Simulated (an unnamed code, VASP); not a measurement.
# GeSe2 in two plane-wave programs, part 2 of 2

Wanted: the spread between two codes on one cell, functional and k mesh. The cell is taken from a series of runs on this material, whose earlier steps may have relaxed, scaled, displaced or heated it; both programs get it as it stands.

VASP 6.6.1 and the unnamed code.

So far: Set-up; the unnamed code: zone-centre phonons, PBE.

## (3) VASP: zone-centre phonons, PBE

Level of this step: PBE; plane waves and PAW (Ge_d, Se) (VASP).

The same cell, functional, mesh and smearing now go to VASP, with its own data sets.

Lines of VASP's logs that name or quote its potential files are left out.

The input, INCAR:

```
SYSTEM = GeSe2
PREC = Accurate
ENCUT = 500
EDIFF = 1E-08
NELM = 120
ISMEAR = 1
SIGMA = 0.2
LREAL = .FALSE.
ALGO = Normal
GGA = PE
NBANDS = 19
LORBIT = 11
LWAVE = .FALSE.
LCHARG = .FALSE.
ISIF = 2
IBRION = 8
LASPH = .TRUE.
GGA_COMPAT = .FALSE.
NELMDL = -8
KPAR = 2
```

The input, POSCAR:

```
GeSe2
1.0
    3.5694742282      0.0000000000      0.0000000000
   -1.7847371141      3.0606488711      0.0000000000
    0.0000000000      0.0000000000     30.4600000000
Ge Se
1 2
Direct
    0.3331781012      0.6663562024      0.3282994091
    0.6667442828      0.3334885655      0.3835289196
    0.6667442828      0.3334885655      0.2730698987
```

The input, KPOINTS:

```
Automatic mesh
0
Gamma
15 15 1
0 0 0
```

Potentials, in the order of the species: Ge_d and Se (PBE family, release 64).

Run with:

```sh
> mpirun -np 2 vasp_std
```

Numbers of over 12 decimals in the logs are rounded to 6 here.

What it wrote:

```text
[banner, memory and clock lines left out]
running    2 mpi-ranks, on    1 nodes
 distrk:  each k-point on    1 cores,    2 groups
 distr:  one band on    1 cores,    1 groups

 POSCAR found type information on POSCAR GeSe
 POSCAR found :  2 types and       3 ions
 LDA part: xc-table for (Slater+PW92), standard interpolation
 POSCAR, INCAR and KPOINTS ok, starting setup
 FFT: planning ... GRIDC
 FFT: planning ... GRID_SOFT
 FFT: planning ... GRID
 WAVECAR not read
 entering main loop
       N       E                     dE             d eps       ncg     rms          rms(c)
DAV:   1     0.183897990767E+03    0.18390E+03   -0.10719E+04  2712   0.118E+03
DAV:   2     0.139341451915E+02   -0.16996E+03   -0.16476E+03  3225   0.232E+02
DAV:   3    -0.103063812026E+02   -0.24241E+02   -0.24062E+02  3231   0.106E+02
DAV:   4    -0.111424631925E+02   -0.83608E+00   -0.83481E+00  3287   0.251E+01
DAV:   5    -0.111777435403E+02   -0.35280E-01   -0.35279E-01  3588   0.486E+00
DAV:   6    -0.111781373971E+02   -0.39386E-03   -0.39386E-03  3445   0.449E-01
DAV:   7    -0.111781604660E+02   -0.23069E-04   -0.23068E-04  3722   0.106E-01
DAV:   8    -0.111781608736E+02   -0.40768E-06   -0.40750E-06  3535   0.115E-02    0.424E+00
DAV:   9    -0.110427693140E+02    0.13539E+00   -0.30777E-01  3570   0.578E+00    0.264E+00
DAV:  10    -0.110245174280E+02    0.18252E-01   -0.11905E-01  2621   0.177E+00    0.305E-01
DAV:  11    -0.110244391355E+02    0.78292E-04   -0.94882E-03  2805   0.813E-01    0.184E-01
DAV:  12    -0.110244380333E+02    0.11022E-05   -0.70271E-04  2899   0.174E-01    0.726E-02
DAV:  13    -0.110244810436E+02   -0.43010E-04   -0.25227E-04  3069   0.102E-01    0.256E-02
DAV:  14    -0.110245210641E+02   -0.40020E-04   -0.51756E-05  2662   0.504E-02    0.115E-02
[...]
DAV:  21    -0.110246644733E+02   -0.18511E-05   -0.17296E-08  2734   0.886E-04    0.275E-04
DAV:  22    -0.110246658565E+02   -0.13832E-05   -0.19250E-08  2483   0.436E-04    0.122E-04
DAV:  23    -0.110246663130E+02   -0.45644E-06   -0.96705E-09  2616   0.393E-04    0.125E-04
DAV:  24    -0.110246667273E+02   -0.41437E-06   -0.19969E-09  2253   0.208E-04    0.329E-05
DAV:  25    -0.110246668682E+02   -0.14086E-06    0.83886E-10  2612   0.156E-04    0.570E-05
DAV:  26    -0.110246669551E+02   -0.86932E-07    0.12019E-09  2388   0.108E-04    0.143E-05
DAV:  27    -0.110246669652E+02   -0.10070E-07    0.17842E-09  2158   0.519E-05    0.746E-06
DAV:  28    -0.110246669693E+02   -0.41550E-08    0.18130E-09  1935   0.373E-05
   1 F= -.11024667E+02 E0= -.11026854E+02  d E =0.656102E-02
 Linear response reoptimize wavefunctions to high precision
DAV:   1    -0.110246669708E+02   -0.14215E-08    0.18322E-09  2252   0.244E-05
DAV:   2    -0.110246669708E+02   -0.18190E-11    0.18350E-09  1600   0.148E-05
DAV:   3    -0.110246669708E+02    0.14552E-10    0.18318E-09  1513   0.112E-05
 Linear response DOF=           6
 Linear response progress:
  Degree of freedom:   1/  6
       N       E                     dE             d eps       ncg     rms          rms(c)
RMM:   1    -0.183535254481E+00   -0.18354E+00    0.65713E+00  4867   0.536E+01
RMM:   2    -0.189441761039E+00   -0.59065E-02   -0.10109E-02  7971   0.737E-01    0.521E-02
RMM:   3    -0.189375438421E+00    0.66323E-04   -0.61185E-04  8395   0.218E-01    0.320E-02
RMM:   4    -0.189108085493E+00    0.26735E-03   -0.76879E-05  8540   0.914E-02    0.328E-03
RMM:   5    -0.189111636919E+00   -0.35514E-05   -0.11730E-05  9129   0.347E-02    0.174E-03
RMM:   6    -0.189122607597E+00   -0.10971E-04   -0.21201E-06  9268   0.136E-02    0.540E-04
RMM:   7    -0.189126255447E+00   -0.36478E-05   -0.58918E-07  9272   0.508E-03    0.229E-04
RMM:   8    -0.189126746327E+00   -0.49088E-06   -0.26069E-07  9197   0.228E-03    0.382E-05
RMM:   9    -0.189127085045E+00   -0.33872E-06   -0.14562E-07  9517   0.929E-04    0.253E-05
RMM:  10    -0.189127178669E+00   -0.93624E-07   -0.11478E-07  9336   0.443E-04    0.646E-06
RMM:  11    -0.189127264330E+00   -0.85661E-07   -0.10132E-07  9755   0.213E-04    0.480E-06
RMM:  12    -0.189127336691E+00   -0.72361E-07   -0.66962E-08  9731   0.112E-04    0.205E-06
RMM:  13    -0.189127307489E+00    0.29202E-07   -0.48305E-08  9098   0.605E-05    0.226E-06
RMM:  14    -0.189127331969E+00   -0.24480E-07   -0.34326E-08  9227   0.352E-05    0.559E-07
RMM:  15    -0.189127327875E+00    0.40937E-08   -0.24407E-08  6623   0.214E-05    0.122E-06
 first order change of Fermi-energy   0.11793E-04
 force on displaced ion       1 direction 1 :  -3.025   0.001   0.000
 Linear response progress:
  Degree of freedom:   2/  6
       N       E                     dE             d eps       ncg     rms          rms(c)
RMM:   1    -0.183389599197E+00   -0.18339E+00    0.65931E+00  2755   0.537E+01
RMM:   2    -0.189315834423E+00   -0.59262E-02   -0.10113E-02  4506   0.739E-01    0.522E-02
RMM:   3    -0.189254112547E+00    0.61722E-04   -0.62430E-04  4737   0.217E-01    0.320E-02
RMM:   4    -0.188987458685E+00    0.26665E-03   -0.82270E-05  4837   0.919E-02    0.335E-03
RMM:   5    -0.188988833140E+00   -0.13745E-05   -0.14893E-05  5201   0.354E-02    0.171E-03
RMM:   6    -0.188998668196E+00   -0.98351E-05   -0.26208E-06  5274   0.138E-02    0.552E-04
RMM:   7    -0.189002577198E+00   -0.39090E-05   -0.83980E-07  5243   0.512E-03    0.222E-04
[...]
RMM:  13    -0.189003329121E+00    0.68756E-08   -0.61911E-08  5362   0.574E-05    0.167E-06
 first order change of Fermi-energy   0.20639E-01
 force on displaced ion       1 direction 2 :  -0.000  -3.124  -0.000
 Linear response progress:
  Degree of freedom:   3/  6
       N       E                     dE             d eps       ncg     rms          rms(c)
RMM:   1    -0.209970578128E+00   -0.20997E+00    0.63186E+00  2766   0.545E+01
RMM:   2    -0.215702981663E+00   -0.57324E-02   -0.11681E-02  4460   0.759E-01    0.104E-01
RMM:   3    -0.215446004340E+00    0.25698E-03   -0.81959E-04  4772   0.248E-01    0.729E-02
RMM:   4    -0.215268686981E+00    0.17732E-03   -0.22192E-04  4929   0.110E-01    0.401E-02
RMM:   5    -0.215058680272E+00    0.21001E-03   -0.66005E-05  4950   0.643E-02    0.873E-03
RMM:   6    -0.215071929908E+00   -0.13250E-04   -0.97769E-06  5360   0.220E-02    0.366E-03
RMM:   7    -0.215106043355E+00   -0.34113E-04   -0.27310E-06  5175   0.863E-03    0.920E-04
RMM:   8    -0.215106266315E+00   -0.22296E-06   -0.40352E-07  5187   0.405E-03    0.420E-04
RMM:   9    -0.215108580520E+00   -0.23142E-05   -0.27969E-07  5309   0.195E-03    0.130E-04
RMM:  10    -0.215109840617E+00   -0.12601E-05   -0.29269E-07  5239   0.109E-03    0.744E-05
RMM:  11    -0.215109717287E+00    0.12333E-06   -0.82549E-07  5180   0.627E-04    0.540E-05
RMM:  12    -0.215109900095E+00   -0.18281E-06   -0.43579E-07  5250   0.453E-04    0.213E-05
RMM:  13    -0.215109659714E+00    0.24038E-06   -0.26868E-07  5255   0.258E-04    0.168E-05
RMM:  14    -0.215109747374E+00   -0.87660E-07   -0.17666E-07  5456   0.179E-04    0.764E-06
RMM:  15    -0.215109823314E+00   -0.75940E-07   -0.10923E-07  5391   0.127E-04    0.448E-06
RMM:  16    -0.215109873640E+00   -0.50326E-07   -0.86464E-08  5367   0.782E-05    0.185E-06
RMM:  17    -0.215109882979E+00   -0.93386E-08   -0.50209E-08  5358   0.518E-05    0.945E-07
 first order change of Fermi-energy   0.10143E-02
 force on displaced ion       1 direction 3 :  -0.000   0.015  -5.404
 Linear response progress:
  Degree of freedom:   4/  6
       N       E                     dE             d eps       ncg     rms          rms(c)
RMM:   1    -0.746399434608E-01   -0.74640E-01    0.46486E-02  9589   0.128E+00
RMM:   2    -0.744842674734E-01    0.15568E-03   -0.38137E-03  7513   0.325E-01    0.863E-02
RMM:   3    -0.747145808873E-01   -0.23031E-03   -0.15520E-04  7780   0.723E-02    0.459E-02
RMM:   4    -0.750254078826E-01   -0.31083E-03   -0.49565E-05  8531   0.417E-02    0.639E-03
RMM:   5    -0.750321084985E-01   -0.67006E-05   -0.18442E-06  8823   0.887E-03    0.203E-03
RMM:   6    -0.750299860533E-01    0.21224E-05   -0.10204E-07  8824   0.244E-03    0.911E-04
RMM:   7    -0.750333020509E-01   -0.33160E-05    0.66486E-08  8808   0.958E-04    0.547E-04
RMM:   8    -0.750357096480E-01   -0.24076E-05    0.11570E-07  8718   0.503E-04    0.110E-04
RMM:   9    -0.750363633068E-01   -0.65366E-06    0.12325E-07  8975   0.164E-04    0.418E-05
RMM:  10    -0.750362644651E-01    0.98842E-07    0.68917E-08  8791   0.766E-05    0.907E-06
RMM:  11    -0.750363101380E-01   -0.45673E-07    0.12973E-08  9438   0.229E-05    0.542E-06
RMM:  12    -0.750363585639E-01   -0.48426E-07    0.33688E-09  8683   0.102E-05    0.919E-07
RMM:  13    -0.750363589636E-01   -0.39970E-09    0.67377E-09  7396   0.245E-06    0.383E-07
 first order change of Fermi-energy  -0.33005E-04
 force on displaced ion       2 direction 1 :   0.480   0.007   0.001
 Linear response progress:
  Degree of freedom:   5/  6
       N       E                     dE             d eps       ncg     rms          rms(c)
RMM:   1    -0.744836647317E-01   -0.74484E-01    0.44961E-02  5426   0.127E+00
RMM:   2    -0.742188622129E-01    0.26480E-03   -0.37907E-03  4270   0.328E-01    0.860E-02
RMM:   3    -0.744516145456E-01   -0.23275E-03   -0.14272E-04  4381   0.725E-02    0.458E-02
RMM:   4    -0.747637534362E-01   -0.31214E-03   -0.48149E-05  4879   0.418E-02    0.681E-03
RMM:   5    -0.747688866565E-01   -0.51332E-05   -0.22377E-06  4934   0.860E-03    0.449E-03
RMM:   6    -0.747689147537E-01   -0.28097E-07   -0.18822E-07  4890   0.452E-03    0.126E-03
RMM:   7    -0.747692721530E-01   -0.35740E-06   -0.13502E-07  5049   0.118E-03    0.573E-04
RMM:   8    -0.747743634041E-01   -0.50913E-05    0.21530E-10  4894   0.687E-04    0.966E-05
RMM:   9    -0.747746848039E-01   -0.32140E-06   -0.43663E-09  5102   0.178E-04    0.361E-05
RMM:  10    -0.747745570065E-01    0.12780E-06   -0.57936E-09  4932   0.826E-05    0.970E-06
RMM:  11    -0.747746042705E-01   -0.47264E-07   -0.72798E-09  5173   0.223E-05    0.457E-06
RMM:  12    -0.747746483585E-01   -0.44088E-07    0.39473E-09  4962   0.126E-05    0.116E-06
RMM:  13    -0.747746545235E-01   -0.61650E-08    0.47808E-10  4730   0.420E-06    0.842E-07
 first order change of Fermi-energy  -0.10485E-01
 force on displaced ion       2 direction 2 :   0.000   0.418  -0.048
 Linear response progress:
  Degree of freedom:   6/  6
       N       E                     dE             d eps       ncg     rms          rms(c)
RMM:   1    -0.121924941821E+00   -0.12192E+00    0.58587E-02  5071   0.149E+00
RMM:   2    -0.120055639275E+00    0.18693E-02   -0.60582E-03  4561   0.363E-01    0.905E-02
RMM:   3    -0.120059908144E+00   -0.42689E-05   -0.16937E-04  4718   0.704E-02    0.537E-02
RMM:   4    -0.120072598550E+00   -0.12690E-04   -0.94889E-05  4741   0.376E-02    0.374E-02
RMM:   5    -0.120071414344E+00    0.11842E-05   -0.23834E-05  4852   0.227E-02    0.766E-03
RMM:   6    -0.120087558129E+00   -0.16144E-04   -0.80579E-07  4613   0.709E-03    0.267E-03
RMM:   7    -0.120089299300E+00   -0.17412E-05   -0.22516E-07  4903   0.312E-03    0.527E-04
RMM:   8    -0.120089384296E+00   -0.84996E-07   -0.20964E-08  4654   0.159E-03    0.310E-04
RMM:   9    -0.120091205871E+00   -0.18216E-05   -0.53967E-08  4999   0.952E-04    0.152E-04
RMM:  10    -0.120092754399E+00   -0.15485E-05   -0.27752E-08  4727   0.652E-04    0.954E-05
RMM:  11    -0.120093737398E+00   -0.98300E-06   -0.35421E-08  5016   0.420E-04    0.618E-05
RMM:  12    -0.120094076971E+00   -0.33957E-06   -0.23787E-08  4855   0.288E-04    0.286E-05
RMM:  13    -0.120094138346E+00   -0.61375E-07    0.12775E-08  5187   0.144E-04    0.162E-05
RMM:  14    -0.120094141353E+00   -0.30073E-08   -0.13096E-08  5247   0.910E-05    0.759E-06
 first order change of Fermi-energy  -0.18081E+00
 force on displaced ion       2 direction 3 :   0.000  -0.055  -6.250
 Linear response finished
```

From OUTCAR (step 3):

```text
ion  position               nearest neighbor table
   1  0.333  0.666  0.328-   3 2.65   2 2.65   3 2.66   3 2.66   2 2.66   2 2.66
   2  0.667  0.333  0.384-   1 2.65   1 2.66   1 2.66
   3  0.667  0.333  0.273-   1 2.65   1 2.66   1 2.66

  LATTYP: Found a base centered orthorhombic cell.
 ALAT       =     3.5694742282
 B/A-ratio  =     1.7149017897
 C/A-ratio  =     8.5334696520

 Subroutine GETGRP returns: Found  4 space group operations
 (whereof  2 operations were pure point group operations)

The static configuration has the point symmetry C_1h.
 The point group associated with its full space group is C_2v.

 Found     64 irreducible k-points:

   k-points           NKPTS =     64   k-points in BZ     NKDIM =     64   number of bands    NBANDS=     19

   dimension x,y,z NGX =    28 NGY =   28 NGZ =  224
   dimension x,y,z NGXF=    56 NGYF=   56 NGZF=  448

   ENCUT  =  500.0 eV  36.75 Ry    6.06 a.u.   6.51  6.46 55.54*2*pi/ulx,y,z

   NELECT =      26.0000    total number of electrons

 k-points in reciprocal lattice and weights: Automatic mesh
   0.00000000  0.00000000  0.00000000       0.004
   0.06666667  0.00000000  0.00000000       0.018
   0.13333333  0.00000000  0.00000000       0.018
   0.20000000  0.00000000  0.00000000       0.018
   0.26666667  0.00000000  0.00000000       0.018
   0.33333333  0.00000000  0.00000000       0.018
   0.40000000  0.00000000  0.00000000       0.018
   0.46666667  0.00000000  0.00000000       0.018
   0.00000000  0.06666667  0.00000000       0.009
[...]
0.00000000  0.46666667  0.00000000       0.009
   0.06666667  0.46666667  0.00000000       0.009

 average (electrostatic) potential at core
       1 -83.2136       2 -61.7472       3 -61.7472

  Total       -0.4107521     -0.1175689      0.0354272      0.0000000      0.0000000      0.0000000
  in kB       -1.9776195     -0.5660509      0.1705687      0.0000000      0.0000000      0.0000000
  external PRESSURE =      -0.7910339 kB  Pullay stress =       0.0000000 kB

  energy-cutoff  :      500.00
  volume of cell :      332.77
      direct lattice vectors                 reciprocal lattice vectors
     3.569474228  0.000000000  0.000000000     0.280153304  0.163364052  0.000000000
    -1.784737114  3.060648871  0.000000000     0.000000000  0.326728103  0.000000000
     0.000000000  0.000000000 30.460000000     0.000000000  0.000000000  0.032829941

 POSITION                                       TOTAL-FORCE (eV/Angst)
 -----------------------------------------------------------------------------------
     -0.00000      2.03948     10.00000         0.000000     -0.000707      0.000000
      1.78474      1.02069     11.68229        -0.000000      0.000354      0.015632
      1.78474      1.02069      8.31771        -0.000000      0.000354     -0.015632
 -----------------------------------------------------------------------------------
    total drift:                               -0.000002     -0.000763     -0.000172

 Eigenvectors and eigenvalues of the dynamical matrix
 ----------------------------------------------------

   1 f  =    5.494985 THz    34.526012 2PiTHz  183.292984 cm-1    22.725423 meV
             X         Y         Z           dx          dy          dz
     -0.000000  2.039482 10.000000     0.000000    0.021326    0.000000
      1.784737  1.020691 11.682291    -0.000000   -0.010008   -0.706875
      1.784737  1.020691  8.317709    -0.000000   -0.010008    0.706875

   2 f  =    5.166764 THz    32.463736 2PiTHz  172.344699 cm-1    21.368010 meV
             X         Y         Z           dx          dy          dz
     -0.000000  2.039482 10.000000     0.000000    0.000000    0.825477
      1.784737  1.020691 11.682291    -0.000000   -0.004150   -0.399094
      1.784737  1.020691  8.317709    -0.000000    0.004150   -0.399094

   3 f  =    3.923493 THz    24.652035 2PiTHz  130.873648 cm-1    16.226257 meV
             X         Y         Z           dx          dy          dz
     -0.000000  2.039482 10.000000     0.000000   -0.825948   -0.000000
      1.784737  1.020691 11.682291    -0.000000    0.398218   -0.018097
      1.784737  1.020691  8.317709    -0.000000    0.398218    0.018097

   4 f  =    3.854362 THz    24.217670 2PiTHz  128.567671 cm-1    15.940352 meV
             X         Y         Z           dx          dy          dz
     -0.000000  2.039482 10.000000    -0.827888   -0.000000   -0.000000
      1.784737  1.020691 11.682291     0.396612    0.000000    0.000000
      1.784737  1.020691  8.317709     0.396612    0.000000   -0.000000

   5 f/i=    0.001527 THz     0.009592 2PiTHz    0.050925 cm-1     0.006314 meV
             X         Y         Z           dx          dy          dz
     -0.000000  2.039482 10.000000     0.560894    0.000000   -0.000000
      1.784737  1.020691 11.682291     0.585405    0.000000   -0.000000
      1.784737  1.020691  8.317709     0.585405    0.000000   -0.000000

   6 f/i=    0.010189 THz     0.064018 2PiTHz    0.339862 cm-1     0.042137 meV
             X         Y         Z           dx          dy          dz
     -0.000000  2.039482 10.000000     0.000000   -0.563343    0.000000
      1.784737  1.020691 11.682291     0.000000   -0.584228   -0.000226
      1.784737  1.020691  8.317709     0.000000   -0.584228    0.000226

   7 f/i=    0.019952 THz     0.125360 2PiTHz    0.665515 cm-1     0.082513 meV
             X         Y         Z           dx          dy          dz
     -0.000000  2.039482 10.000000     0.000000    0.000000    0.564415
      1.784737  1.020691 11.682291     0.000000    0.000094    0.583710
      1.784737  1.020691  8.317709     0.000000   -0.000094    0.583710

   8 f/i=    2.734450 THz    17.181055 2PiTHz   91.211429 cm-1    11.308771 meV
             X         Y         Z           dx          dy          dz
     -0.000000  2.039482 10.000000     0.000000    0.000000    0.004770
      1.784737  1.020691 11.682291     0.000000    0.707095   -0.002420
      1.784737  1.020691  8.317709    -0.000000   -0.707095   -0.002420

   9 f/i=    2.765069 THz    17.373442 2PiTHz   92.232778 cm-1    11.435402 meV
             X         Y         Z           dx          dy          dz
     -0.000000  2.039482 10.000000     0.000000   -0.000000   -0.000000
      1.784737  1.020691 11.682291    -0.707107    0.000000    0.000000
      1.784737  1.020691  8.317709     0.707107   -0.000000   -0.000000

 ELASTIC MODULI CONTR FROM IONIC RELAXATION (kBar)
 Direction    XX          YY          ZZ          XY          YZ          ZX
 --------------------------------------------------------------------------------
 XX          -9.2118     -9.4387    -48.6193     -0.0000     -0.0000     -0.0000
 YY          -9.4387    -11.4451    -53.4620      0.0000      0.0000     -0.0000
 ZZ         -48.6193    -53.4620   -264.1001     -0.0000     -0.0000     -0.0000
 XY          -0.0000      0.0000     -0.0000     -0.0425      0.0000      0.0000
 YZ          -0.0000      0.0000     -0.0000      0.0000     -0.0049     -0.0000
 ZX          -0.0000     -0.0000     -0.0000      0.0000     -0.0000      0.0000
 --------------------------------------------------------------------------------
```

## (4) Differences

Known differences besides the potentials themselves: the unnamed code cuts the interaction across the vacuum, VASP repeats the sheet without a dipole correction; the data sets hold 46 valence electrons in the unnamed code (on its PAW soft_1 files) and 26 in VASP; the cutoff is 420 eV in the unnamed code and 500 eV in VASP. Total energies have different zeros and are not compared.

Both answers:

```tsv
quantity	unnamed code	VASP	difference
optical mode 1 (imaginary, printed as negative) (cm⁻¹)	-92.1	-92.2	+0.1
optical mode 2 (imaginary, printed as negative) (cm⁻¹)	-91.0	-91.2	+0.2
optical mode 3 (cm⁻¹)	128.1	128.6	-0.35 %
optical mode 4 (cm⁻¹)	131.1	130.9	+0.13 %
optical mode 5 (cm⁻¹)	172.8	172.3	+0.26 %
optical mode 6 (cm⁻¹)	182.7	183.3	-0.32 %
```

Modes are paired by rising frequency, not by their patterns, so a pair may set unlike modes beside each other; they are those without the splitting of longitudinal modes. Where the cell holds vacuum, a pressure given here is an average over it and none of the material.

## (5) Results

```
r.m.s. difference of the optical zone-centre modes, each program's sorted by frequency (zone-centre phonons, PBE) : 0.38 cm⁻¹
```

**Reading.** The r.m.s. difference of the optical zone-centre modes, each program's sorted by frequency is 0.38 cm⁻¹ (zone-centre phonons, PBE). The data sets hold unlike numbers of valence electrons (46 in the unnamed code and 26 in VASP), so part of the differences may come from the potentials. Such differences can come from data sets, numerical settings and the points named under the comparisons, not from the functional's error against experiment.

[Lines on the potential files, build, host, timing and source positions are cut from VASP's logs without a mark.]

[Logs are printed without paths, hosts, clocks, repeated set-up lines and the standing remarks that a program may print on its own settings, such as how far it seeks lower states.]

[Hosts, paths, dates, database ids (printed as entryN), source tags and the programs' standing remarks are cut or masked in the printed files.]

[VASP runs that did not converge can be left out without a line of their own.]
